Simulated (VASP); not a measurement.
Computed with r2SCAN meta-GGA, VASP's PBE PAW potentials (set 64) (plane waves; VASP).

The input files of a VASP run:

KPOINTS:
```
Automatic mesh
0
Gamma
5 5 5
0 0 0
```

POSCAR:
```
CsSnBr3
11.6747250
  0.5000000041   0.0000000000   0.0000000000
  0.0000000000   0.5000000041   0.0000000000
  0.0000000000   0.0000000000   0.5000000041
Cs Sn Br
1 1 3
Cartesian
  0.0000000000   0.0000000000   0.0000000000
  0.2500000020   0.2500000020   0.2500000020
  0.0000000000   0.2500000020   0.2500000020
  0.2500000020   0.2500000020   0.0000000000
  0.2500000020   0.0000000000   0.2500000020
```

INCAR:
```
SYSTEM = CsSnBr3
PREC = Accurate; ENCUT = 400; LREAL = .FALSE.
LASPH = .TRUE.; NBANDS = 78
EDIFF = 1E-7; NELM = 100; ALGO = Normal
LMAXMIX = 4; LMIXTAU = .TRUE.
ISMEAR = 0; SIGMA = 0.01
METAGGA = R2SCAN
LWAVE = .FALSE.; LCHARG = .FALSE.; NEDOS = 1001
LOPTICS = .TRUE.; LPEAD = .TRUE.; CSHIFT = 0.1
```

POTCAR, in this order: Cs_sv Sn_d Br (PBE.64 set). Program: vasp_std.

What VASP printed:

File OUTCAR:
```
 ion  position               nearest neighbor table
   1  0.000  0.000  0.000-
   2  0.500  0.500  0.500-   3 2.92   4 2.92   5 2.92   4 2.92   5 2.92   3 2.92
   3  0.000  0.500  0.500-   2 2.92   2 2.92
   4  0.500  0.500  0.000-   2 2.92   2 2.92
   5  0.500  0.000  0.500-   2 2.92   2 2.92
  LATTYP: Found a simple cubic cell.
 ALAT       =     5.8373625476
 Subroutine PRICEL returns:
 Original cell was already a primitive cell.
 Subroutine GETGRP returns: Found 48 space group operations
The static configuration has the point symmetry O_h .
The dynamic configuration has the point symmetry O_h .
 Subroutine INISYM returns: Found 48 space group operations
 Subroutine IBZKPT returns following result:
 Found     10 irreducible k-points:

 Following reciprocal coordinates:
            Coordinates               Weight
  0.000000  0.000000  0.000000      1.000000
  0.200000  0.000000  0.000000      6.000000
  0.400000  0.000000  0.000000      6.000000
  0.200000  0.200000  0.000000     12.000000
  0.400000  0.200000  0.000000     24.000000
  0.400000  0.400000  0.000000     12.000000
  0.200000  0.200000  0.200000      8.000000
  0.400000  0.200000  0.200000     24.000000
  0.400000  0.400000  0.200000     24.000000
  0.400000  0.400000  0.400000      8.000000
 Subroutine IBZKPT_HF returns following result:
   k-points           NKPTS =     10   k-points in BZ     NKDIM =     10   number of bands    NBANDS=     78
   number of dos      NEDOS =   1001   number of ions     NIONS =      5
   total plane-waves  NPLWV =  64000
   dimension x,y,z NGX =    40 NGY =   40 NGZ =   40
   dimension x,y,z NGXF=    80 NGYF=   80 NGZF=   80
   ions per type =               1   1   3
   PREC   = accura    normal or accurate (medium, high low for compatibility)
   ISTART =      0    job   : 0-new  1-cont  2-samecut
   ICHARG =      2    charge: 1-file 2-atom 10-const
   ISPIN  =      1    spin polarized calculation?
...
```

File OSZICAR:
```
       N       E                     dE             d eps       ncg     rms          rms(c)
DAV:   1     0.263974372366E+03    0.26397E+03   -0.13532E+04  1596   0.457E+02
DAV:   2    -0.483668292640E+02   -0.31234E+03   -0.27794E+03  1696   0.169E+02
DAV:   3    -0.103351496863E+03   -0.54985E+02   -0.53475E+02  1804   0.607E+01
DAV:   4    -0.105231242530E+03   -0.18797E+01   -0.18761E+01  1824   0.121E+01
DAV:   5    -0.105258582013E+03   -0.27339E-01   -0.27336E-01  2088   0.149E+00    0.493E+00
DAV:   6    -0.100127794789E+03    0.51308E+01   -0.10707E+00  1820   0.468E+00    0.327E+00
DAV:   7    -0.943896053552E+02    0.57382E+01   -0.69285E-01  1760   0.243E+00    0.130E+00
DAV:   8    -0.956711930602E+02   -0.12816E+01   -0.23176E-01  1680   0.136E+00    0.451E-01
DAV:   9    -0.958033087450E+02   -0.13212E+00   -0.43458E-01  1592   0.189E+00    0.757E-01
DAV:  10    -0.962393881738E+02   -0.43608E+00   -0.11846E-01  1578   0.989E-01    0.431E-01
DAV:  11    -0.961445495969E+02    0.94839E-01   -0.48495E-02  1656   0.743E-01    0.145E-01
DAV:  12    -0.963320506445E+02   -0.18750E+00   -0.66626E-02  1614   0.846E-01    0.177E-01
DAV:  13    -0.963358976572E+02   -0.38470E-02   -0.93402E-03  1762   0.303E-01    0.184E-01
DAV:  14    -0.963364627769E+02   -0.56512E-03   -0.43444E-03  1650   0.202E-01    0.567E-02
DAV:  15    -0.963387794426E+02   -0.23167E-02   -0.11623E-03  1668   0.102E-01    0.513E-02
DAV:  16    -0.963387303501E+02    0.49093E-04   -0.13349E-04  1750   0.385E-02    0.333E-02
DAV:  17    -0.963388936917E+02   -0.16334E-03   -0.10770E-05  1732   0.102E-02    0.289E-02
DAV:  18    -0.963391225946E+02   -0.22890E-03   -0.77314E-05  1656   0.282E-02    0.135E-02
DAV:  19    -0.963391291525E+02   -0.65580E-05   -0.67619E-06  1734   0.918E-03    0.880E-03
DAV:  20    -0.963391358472E+02   -0.66947E-05   -0.22682E-06  1688   0.460E-03    0.659E-03
DAV:  21    -0.963391372889E+02   -0.14417E-05   -0.17456E-06  1674   0.450E-03    0.932E-04
DAV:  22    -0.963391384791E+02   -0.11902E-05   -0.74720E-07  1656   0.281E-03    0.129E-03
DAV:  23    -0.963391385414E+02   -0.62273E-07   -0.15985E-08  1656   0.373E-04
   1 F= -.96339139E+02 E0= -.96339139E+02  d E =-.277414E-25
 imaginary and real dielectric function
```

File OUTCAR:
```
------------------------ aborting loop because EDIFF is reached ----------------------------------------
  FORCE on cell =-STRESS in cart. coord.  units (eV):
  Direction    XX          YY          ZZ          XY          YZ          ZX
  --------------------------------------------------------------------------------------
  Total       -0.3019013     -0.3019013     -0.3019013      0.0000000      0.0000000     -0.0000000
  in kB       -2.4317870     -2.4317870     -2.4317870      0.0000000      0.0000000     -0.0000000
  external PRESSURE =      -2.4317870 kB  Pullay stress =       0.0000000 kB
  volume of cell :      198.91
      direct lattice vectors                 reciprocal lattice vectors
     5.837362548  0.000000000  0.000000000     0.171310244  0.000000000  0.000000000
     0.000000000  5.837362548  0.000000000     0.000000000  0.171310244  0.000000000
     0.000000000  0.000000000  5.837362548     0.000000000  0.000000000  0.171310244
 POSITION                                       TOTAL-FORCE (eV/Angst)
 -----------------------------------------------------------------------------------
      0.00000      0.00000      0.00000         0.000000      0.000000      0.000000
      2.91868      2.91868      2.91868         0.000000      0.000000      0.000000
      0.00000      2.91868      2.91868         0.000000      0.000000      0.000000
      2.91868      2.91868      0.00000         0.000000      0.000000      0.000000
      2.91868      0.00000      2.91868         0.000000      0.000000      0.000000
 -----------------------------------------------------------------------------------
    total drift:                               -0.000000      0.000000     -0.000000
  FREE ENERGIE OF THE ION-ELECTRON SYSTEM (eV)
  ---------------------------------------------------
  free  energy   TOTEN  =       -96.3391385414 eV

  energy  without entropy=      -96.3391385414  energy(sigma->0) =      -96.33913854

 plasma frequency squared (from intraband transitions) (eV^2)
  --------------------------------------------------------------------------------------
       0.000       0.000       0.000
       0.000       0.000       0.000
       0.000       0.000       0.000

 plasma frequency squared (from interband transitions, int dw w eps(2)(w)) (eV^2)
  --------------------------------------------------------------------------------------
     257.068       0.000      -0.000       0.000      -0.000      -0.000
      -0.000      -0.000     257.068       0.000      -0.000       0.000
      -0.000       0.000      -0.000      -0.000     257.068       0.000
```
(Selected blocks of OUTCAR.)

The dielectric response may not be converged in the k-mesh; for small gaps it tends to come out too large.

The structure was generated: CsSnBr3 was put into the cubic-perovskite type (Pm-3m), which need not be its known phase. It was relaxed first, which changed the volume by +16 %.
